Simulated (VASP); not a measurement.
Shape and ions are relaxed at each volume.

Given:

Space group P6/mmm (No. 191); a = b = 2.9957 Å, c = 3.2606 Å, α = β = 90.00°, γ = 120.00°

```csv
atom,site,symmetry,x,y,z
Al,1a,6/mmm,0.0000,0.0000,0.0000
B,2d,-6m2,0.3333,0.6667,0.5000
```

Level of theory: AM05 GGA, VASP's PBE PAW potentials (set 64) (plane waves; VASP). Numerical set-up: 520 eV cut-off, 12×12×9 Γ-centred mesh, first-order Methfessel-Paxton smearing of 0.10 eV, potentials Al B.

### Question
Give the energy at these volumes per atom, relative to the lowest: 7.95, 8.20, 8.46, 8.71, 8.96 Å³.

### Answer
19.1, 4.4, 0.0, 4.6, 16.2 meV/atom. A third-order Birch-Murnaghan fit gives B0 = 184 GPa and B0′ = 5.1.

The compound is AlB2 in the AlB2 type structure. It was relaxed first.
